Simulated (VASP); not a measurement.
Given:

```
CELL_PARAMETERS angstrom
      3.58298     0.00000     0.00000
     -1.79149     3.10295     0.00000
      0.00000     0.00000    26.63444
ATOMIC_POSITIONS crystal
  O  0.33333 0.66667 0.30778
  O  0.00000 0.00000 0.41762
  O  0.66667 0.33333 0.36270
  O  0.66667 0.33333 0.52746
  O  0.33333 0.66667 0.47254
  O  0.33333 0.66667 0.63730
  O  0.00000 0.00000 0.58238
  O  0.66667 0.33333 0.69222
  Zr 0.00000 0.00000 0.33524
  Zr 0.66667 0.33333 0.44508
  Zr 0.33333 0.66667 0.55492
  Zr 0.00000 0.00000 0.66476
```

Calculation: PBEsol GGA, VASP's PBE PAW potentials (set 64) (plane waves; VASP). Numerical set-up: PREC = Normal, EDIFF = 1E-5, 450 eV cut-off, 7×7×1 Γ-centred mesh, Gaussian smearing of 0.050 eV, potentials O Zr_sv.

Problem. The ions are relaxed. Give the cell that the relaxation ends in.

Solution. 
```
CELL_PARAMETERS angstrom
      3.58298     0.00000     0.00000
     -1.79149     3.10295     0.00000
      0.00000     0.00000    26.63444
ATOMIC_POSITIONS crystal
  O  0.33333 0.66667 0.30690
  O  0.00000 0.00000 0.41671
  O  0.66667 0.33333 0.36402
  O  0.66667 0.33333 0.52792
  O  0.33333 0.66667 0.47208
  O  0.33333 0.66667 0.63598
  O  0.00000 0.00000 0.58329
  O  0.66667 0.33333 0.69310
  Zr 0.00000 0.00000 0.33646
  Zr 0.66667 0.33333 0.44458
  Zr 0.33333 0.66667 0.55542
  Zr 0.00000 0.00000 0.66354
```

Problem. How much energy does the relaxation gain?

Solution. The energy (σ→0) changes by -5.9 meV/atom, in 8 ionic steps.

The cell is a thin slab with vacuum, built from ZrO2 (fluorite, the high-temperature cubic form, which is unstable at 0 K; the monoclinic form is the stable one): (111) face.
